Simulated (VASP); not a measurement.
# Li3Tm (P4/mmm) in VASP: notebook

Runs on Li3Tm. Level: PBE. Tasks: single point, relaxation of cell and atoms.

All numbers are computed with VASP 6.6.1; they aren't measurements. Logs are shortened: lines on timing, memory, paths and dates and some standing lists are left out, and cuts for length are marked.

## 1. The cell of the first run

It takes space group P4/mmm (No. 123, tetragonal). The conventional cell has a = 2.953 Å, b = 2.953 Å, c = 7.110 Å, α = 90.00°, β = 90.00°, γ = 90.00°. Li (site symmetry 4/mmm) has 12 Li at 2.95 to 3.10 Å and 2 Tm at 3.56 Å within 3.9 Å. Li (site symmetry 4mm) has 4 Tm at 2.44 Å and 9 Li at 2.53 to 3.10 Å within 3.2 Å. Within 3.2 Å of Tm (site symmetry 4/mmm) lie 8 Li at 2.44 Å and 4 Tm at 2.95 Å.

The cell was built from a structure type or drawn by symmetry, and may not be a known phase.

## 2. Single point, PBE

INCAR reads:

```
SYSTEM = Li3Tm
PREC     = Accurate       ! precision mode
ENCUT    = 750            ! plane-wave cutoff, eV
EDIFF    = 1E-6           ! SCF threshold, eV
ISMEAR   = 0              ! smearing method
SIGMA    = 0.1            ! smearing width, eV
LREAL    = .False.        ! projectors in reciprocal space
LASPH    = .True.         ! aspherical terms in the spheres
NELM     = 200            ! most SCF steps
ALGO     = Normal         ! electronic algorithm
ISIF     = 2              ! what is computed and relaxed
LWAVE    = .False.        ! write WAVECAR
LCHARG   = .True.         ! write CHGCAR
GGA      = PE             ! functional
LELF     = .True.         ! ELF
LVHAR    = .True.       
NBANDS   = 17             ! bands
GGA_COMPAT= .False.      
LMAXMIX  = 6              ! l up to which the mixer works
```

KPOINTS reads:

```
Automatic mesh
0
Gamma
  6 6 4
  0 0 0
```

POSCAR reads:

```
Li3Tm
1.0
    2.9533700200      0.0000000000      0.0000000000
    0.0000000000      2.9533700200      0.0000000000
    0.0000000000      0.0000000000      7.1104774100
Li Tm
3 1
Direct
    0.5000000000      0.5000000000      0.0000000000
    0.0000000000      0.0000000000      0.3221161500
    0.0000000000      0.0000000000      0.6778838500
    0.5000000000      0.5000000000      0.5000000000
```

Potentials or basis: VASP PAW PBE potentials, release 64 (Li_sv, Tm_3), 4f in core.

Launch:

```sh
$ cat potpaw_PBE.64/Li_sv/POTCAR potpaw_PBE.64/Tm_3/POTCAR > POTCAR
$ mpirun -np 1 vasp_std > vasp.out
```

OUTCAR:

```text
SYSTEM = Li3Tm
   PREC = Accurate
   ENCUT = 750
   EDIFF = 1E-6
   ISMEAR = 0
   LREAL = .False.
   LASPH = .True.
   NELM = 200
   ISIF = 2
   GGA = PE

 ion  position               nearest neighbor table
   1  0.500  0.500  0.000-
   2  0.000  0.000  0.322-   4 2.44   4 2.44   4 2.44   4 2.44   3 2.53
   3  0.000  0.000  0.678-   4 2.44   4 2.44   4 2.44   4 2.44   2 2.53
   4  0.500  0.500  0.500-   2 2.44   3 2.44   2 2.44   3 2.44   2 2.44   3 2.44   2 2.44   3 2.44

  LATTYP: Found a simple tetragonal cell.
 ALAT       =     2.9533700200
 C/A-ratio  =     2.4075809539

  Lattice vectors:

 A1 = (   2.9533700200,   0.0000000000,   0.0000000000)
 A2 = (   0.0000000000,   2.9533700200,   0.0000000000)
 A3 = (   0.0000000000,   0.0000000000,   7.1104774100)

Analysis of symmetry for initial positions (statically):
=====================================================================
 Subroutine PRICEL returns:
 Original cell was already a primitive cell.

 Routine SETGRP: Setting up the symmetry group for a
 simple tetragonal supercell.

 Subroutine GETGRP returns: Found 16 space group operations
 (whereof 16 operations were pure point group operations)
 out of a pool of 16 trial point group operations.

The static configuration has the point symmetry D_4h.

Analysis of symmetry for dynamics (positions and initial velocities):
=====================================================================
 Subroutine PRICEL returns:
 Original cell was already a primitive cell.

 Routine SETGRP: Setting up the symmetry group for a
 simple tetragonal supercell.

 Subroutine GETGRP returns: Found 16 space group operations
 (whereof 16 operations were pure point group operations)
 out of a pool of 16 trial point group operations.

The dynamic configuration has the point symmetry D_4h.

 Subroutine INISYM returns: Found 16 space group operations
 (whereof 16 operations are pure point group operations),
 and found     1 'primitive' translations

----------------------------------------------------------------------------------------

                                     Primitive cell

  volume of cell :      62.0204

  direct lattice vectors                    reciprocal lattice vectors
     2.953370020  0.000000000  0.000000000     0.338596245  0.000000000  0.000000000
     0.000000000  2.953370020  0.000000000     0.000000000  0.338596245  0.000000000
[... 91 lines left out ...]
   EDIFFG = 0.1E-04   stopping-criterion for IOM
   NSW    =      0    number of steps for IOM
   IBRION =     -1    ionic relax: 0-MD 1-quasi-New 2-CG
   NFREE  =      0    steps in history (QN), initial steepest desc. (CG)
   ISIF   =      2    stress and relaxation
   ISYM   =      2    0-nonsym 1-usesym 2-fastsym
   POTIM  = 0.5000    time-step for ionic-motion
   TEBEG  =    0.0;   TEEND  =   0.0 temperature during run
   PSTRESS=    0.0 pullay stress
   NELECT =      18.0000    total number of electrons
   NUPDOWN=      -1.0000    fix difference up-down
   EMIN   =  10.00;   EMAX   =-10.00  energy-range for DOS
   EFERMI =   0.00;   METHOD = LEGACY
   ISMEAR =     0;   SIGMA  =   0.10  broadening in eV -4-tet -1-fermi 0-gaus
   EFERMI_NEDOS =   21; number of points for ismear=-14 and -15
   IALGO  =     38    algorithm
   IMIX   =      4    mixing-type and parameters
     AMIX     =   0.40;   BMIX     =  1.00
     AMIX_MAG =   1.60;   BMIX_MAG =  1.00
  volume/ion in A,a.u.               =      15.51       104.63
  Fermi-wavevector in a.u.,A,eV,Ry     =   1.083896  2.048266 15.984532  1.174830
  Thomas-Fermi vector in A             =   2.219973
   LORBIT       =      0    0 simple, 1 ext, 2 COOP (PROOUT), +10 PAW based schemes
   GGA     = PE    functional components
   LHFCALC =     F    Hartree Fock is set to
   AEXX    =    0.0000 exact exchange contribution
   IVDW    =     0    specifies the selected vdW correction
   LEPSILON=     F    determine dielectric tensor
   LRPA    =     F    only Hartree local field effects (RPA)
 non-spin polarized calculation
 Gauss-broadening in eV      SIGMA  =   0.10
  energy-cutoff  :      750.00
  volume of cell :       62.02
 maximum number of plane-waves:      2927
 NGX is ok and might be reduce to    28
   NGX = 13   NGY = 13   NGZ = 31

 number of electron      18.0000001 magnetization

 Free energy of the ion-electron system (eV)
  ---------------------------------------------------
  ext. energy  EPLUGINS =         0.00000000
  ---------------------------------------------------
  free energy    TOTEN  =        -6.00928610 eV

  energy without entropy =       -5.98618482  energy(sigma->0) =       -5.99773546

 E-fermi :   2.5980     XC(G=0):  -9.0541

 val. band max:        2.5976778503   @ k =   0.5000   0.1667   0.5000
 cond. band min:       2.6219660141   @ k =   0.5000   0.0000   0.0000
 fundamental gap:      0.0242881639
 Fermi energy:         2.5979942333

 k-point     1 :       0.0000    0.0000    0.0000
  band No.  band energies     occupation
      1     -43.7318      2.00000
      2     -43.2731      2.00000
      3     -43.2533      2.00000
      4     -22.0015      2.00000
      5     -21.3831      2.00000
      6     -21.3831      2.00000
[... 457 lines left out ...]
      4     -22.7868      2.00000
      5     -21.8594      2.00000
      6     -21.2295      2.00000
[... 9 lines left out ...]
     16       9.3259      0.00000
     17      10.5333      0.00000

 [... further k-points ...]

------------------------ aborting loop because EDIFF is reached ----------------------------------------

  FORCE on cell =-STRESS in cart. coord.  units (eV):
  Direction    XX          YY          ZZ          XY          YZ          ZX
  --------------------------------------------------------------------------------------
  -------------------------------------------------------------------------------------
  Total       10.7081361     10.7081361      6.9315146      0.0000000      0.0000000      0.0000000
  in kB      276.6240794    276.6240794    179.0623324      0.0000000      0.0000000      0.0000000
  external PRESSURE =     244.1034971 kB  Pullay stress =       0.0000000 kB

 VOLUME and BASIS-vectors are now :
 -----------------------------------------------------------------------------
  energy-cutoff  :      750.00
  volume of cell :       62.02
      direct lattice vectors                 reciprocal lattice vectors
     2.953370020  0.000000000  0.000000000     0.338596245  0.000000000  0.000000000
     0.000000000  2.953370020  0.000000000     0.000000000  0.338596245  0.000000000
     0.000000000  0.000000000  7.110477410     0.000000000  0.000000000  0.140637533

 POSITION                                       TOTAL-FORCE (eV/Angst)
 -----------------------------------------------------------------------------------
      1.47669      1.47669      0.00000        -0.000000      0.000000      0.000000
      0.00000      0.00000      2.29040        -0.000000      0.000000     -3.262706
      0.00000      0.00000      4.82008         0.000000      0.000000      3.262706
      1.47669      1.47669      3.55524        -0.000000      0.000000      0.000000
 -----------------------------------------------------------------------------------
    total drift:                                0.000000      0.000000      0.000000

  FREE ENERGIE OF THE ION-ELECTRON SYSTEM (eV)
  ---------------------------------------------------
  free  energy   TOTEN  =        -6.0092861022 eV

  energy  without entropy=       -5.9861848235  energy(sigma->0) =       -5.99773546
```

stdout:

```text
POSCAR found type information on POSCAR LiTm
 POSCAR found :  2 types and       4 ions
 scaLAPACK will be used
 LDA part: xc-table for (Slater+PW92), standard interpolation
 POSCAR, INCAR and KPOINTS ok, starting setup
 FFT: planning ... GRIDC
 FFT: planning ... GRID_SOFT
 FFT: planning ... GRID
 WAVECAR not read
 entering main loop
```

Run time: 29 s. Hardware: 1 thread of Intel Xeon 6975P-C (Granite Rapids), shared host; peak memory 0.24 GiB.

Results:

```yaml
Free_energy: -6.0093 eV
Pressure: 24.4 GPa
Largest_force: 3.263 eV/Å
Band_gap_on_the_k_mesh: zero (bands 9 and 10 overlap by 1.33 eV)
```

Forces in eV/Å, atoms in the order of the input:
```
Li   0.000  0.000  0.000
Li   0.000  0.000 -3.263
Li   0.000  0.000  3.263
Tm   0.000  0.000  0.000
```

Caveat: the stress differs along the axes, from 18 to 28 GPa; spin-orbit coupling is left out, which moves the levels of the heavy elements; the 4f electrons are frozen in the core, so they carry no moment and show no levels; forces of over 1 eV/Å act on the atoms, so gaps and moduli don't describe the material at rest. Spin polarisation is off, so any magnetic state and its effect on volume and gap are missing.

## 3. Single point, PBE

This run uses another cell than the first one, of 22.33 Å³/atom.

INCAR reads:

```
  ALGO = Normal
  EDIFF = 1E-6
  ENCUT = 750
  GGA = PE
  GGA_COMPAT = F
  ISIF = 2
  ISMEAR = 0
  LASPH = T
  LCHARG = F
  LMAXMIX = 6
  LREAL = F
  LWAVE = F
  NBANDS = 17
  NELM = 200
  PREC = Accurate
  SIGMA = 0.1
```

KPOINTS reads:

```
k-points
0
Gamma
  6 6 4
```

POSCAR reads:

```
Li3Tm
1.0
    3.4181435448      0.0000000000      0.0000000000
    0.0000000000      3.4181435448      0.0000000000
    0.0000000000      0.0000000000      7.6456956901
Li Tm
3 1
Direct
    0.5000000000      0.5000000000      0.0000000000
    0.0000000000      0.0000000000      0.2125087072
    0.0000000000      0.0000000000      0.7874912928
    0.5000000000      0.5000000000      0.5000000000
```

Potentials or basis: VASP PAW PBE potentials, release 64 (Li_sv, Tm_3), 4f in core.

Launch:

```sh
$ cat potpaw_PBE.64/Li_sv/POTCAR potpaw_PBE.64/Tm_3/POTCAR > POTCAR
$ mpirun -np 1 vasp_std > vasp.out
```

OUTCAR:

```text
EDIFF = 1E-6
   ENCUT = 750
   GGA = PE
   ISIF = 2
   ISMEAR = 0
   LASPH = T
   LREAL = F
   NELM = 200
   PREC = Accurate

 ion  position               nearest neighbor table
   1  0.500  0.500  0.000-
   2  0.000  0.000  0.213-
   3  0.000  0.000  0.787-
   4  0.500  0.500  0.500-

  LATTYP: Found a simple tetragonal cell.
[... 678 lines left out ...]

  FORCE on cell =-STRESS in cart. coord.  units (eV):
  Direction    XX          YY          ZZ          XY          YZ          ZX
  --------------------------------------------------------------------------------------
  -------------------------------------------------------------------------------------
  Total       -0.0527666     -0.0527666     -0.0155587      0.0000000      0.0000000     -0.0000000
  in kB       -0.9463941     -0.9463941     -0.2790522      0.0000000      0.0000000     -0.0000000
  external PRESSURE =      -0.7239468 kB  Pullay stress =       0.0000000 kB

 VOLUME and BASIS-vectors are now :
 -----------------------------------------------------------------------------
  energy-cutoff  :      750.00
  volume of cell :       89.33
      direct lattice vectors                 reciprocal lattice vectors
     3.418143545  0.000000000  0.000000000     0.292556467  0.000000000  0.000000000
     0.000000000  3.418143545  0.000000000     0.000000000  0.292556467  0.000000000
     0.000000000  0.000000000  7.645695690     0.000000000  0.000000000  0.130792545

 POSITION                                       TOTAL-FORCE (eV/Angst)
 -----------------------------------------------------------------------------------
      1.70907      1.70907      0.00000         0.000000      0.000000      0.000000
      0.00000      0.00000      1.62478        -0.000000     -0.000000     -0.011634
      0.00000      0.00000      6.02092         0.000000      0.000000      0.011634
      1.70907      1.70907      3.82285         0.000000      0.000000      0.000000
 -----------------------------------------------------------------------------------
    total drift:                                0.000000     -0.000000     -0.000000

  FREE ENERGIE OF THE ION-ELECTRON SYSTEM (eV)
  ---------------------------------------------------
  free  energy   TOTEN  =        -9.7691734941 eV

  energy  without entropy=       -9.7577275695  energy(sigma->0) =       -9.76345053
```

OSZICAR:

```text
N       E                     dE             d eps       ncg     rms          rms(c)
DAV:   1     0.782358721266E+02    0.78236E+02   -0.96891E+03  1020   0.131E+03
DAV:   2     0.569649250396E+01   -0.72539E+02   -0.70245E+02  1060   0.338E+02
DAV:   3    -0.849787725771E+01   -0.14194E+02   -0.13945E+02  1975   0.606E+01
DAV:   4    -0.978551364948E+01   -0.12876E+01   -0.12798E+01  1456   0.263E+01
DAV:   5    -0.100335334182E+02   -0.24802E+00   -0.24781E+00  1879   0.866E+00    0.139E+01
DAV:   6    -0.978705784321E+01    0.24648E+00   -0.10058E+00  1703   0.401E+00    0.957E+00
DAV:   7    -0.977237714502E+01    0.14681E-01   -0.12565E-01  1380   0.203E+00    0.260E+00
DAV:   8    -0.976980517993E+01    0.25720E-02   -0.31286E-02  1695   0.907E-01    0.206E-01
DAV:   9    -0.976921941107E+01    0.58577E-03   -0.31755E-03  1613   0.326E-01    0.121E-01
DAV:  10    -0.976917726044E+01    0.42151E-04   -0.31188E-04  1453   0.938E-02    0.139E-02
DAV:  11    -0.976917349070E+01    0.37697E-05   -0.22092E-05  1598   0.292E-02    0.109E-02
DAV:  12    -0.976917349406E+01   -0.33610E-08   -0.13502E-06  1120   0.863E-03
   1 F= -.97691735E+01 E0= -.97634505E+01  d E =-.114459E-01
```

Run time: 40 s. Hardware: 1 thread of Intel Xeon 6975P-C (Granite Rapids), shared host; peak memory 0.28 GiB.

What came out:

```
Free energy            : -9.7692 eV
Pressure               : -0.1 GPa
Largest force          : 0.012 eV/Å
Band gap on the k mesh : zero (bands 9 and 10 overlap by 0.81 eV)
```

Forces in eV/Å, atoms in the order of the input:
```
Li   0.000  0.000  0.000
Li   0.000  0.000 -0.012
Li   0.000  0.000  0.012
Tm   0.000  0.000  0.000
```

Levels at points of the mesh, in eV from the Fermi level:
```tsv
k point	band 5	band 6	band 7	band 8	band 9	band 10	band 11	band 12	band 13	band 14
(0.00, 0.00, 0.00)	-25.81	-25.81	-4.64	-2.38	-1.41	-0.02	1.45	3.44	3.44	4.12
(0.50, 0.00, 0.00)	-25.91	-25.78	-2.20	-0.91	-0.64	0.20	0.28	0.35	2.78	3.39
(0.50, 0.50, 0.00)	-26.11	-25.88	-1.37	0.18	0.18	0.62	0.62	1.47	3.41	3.93
(0.00, 0.00, 0.50)	-25.81	-25.81	-4.51	-3.01	-0.50	-0.02	0.96	3.37	3.37	4.26
(0.50, 0.00, 0.50)	-25.91	-25.78	-2.01	-1.19	-0.64	-0.21	0.32	0.66	2.78	4.09
(0.50, 0.50, 0.50)	-26.11	-25.88	-1.37	-0.27	-0.27	1.47	2.00	2.00	2.51	2.51
```

Caveat: spin-orbit coupling is left out, which moves the levels of the heavy elements; the 4f electrons are frozen in the core, so they carry no moment and show no levels.

(Continued in part 2 of 2.)

The gap in the log of VASP goes by the Fermi energy; the results here count the filled bands.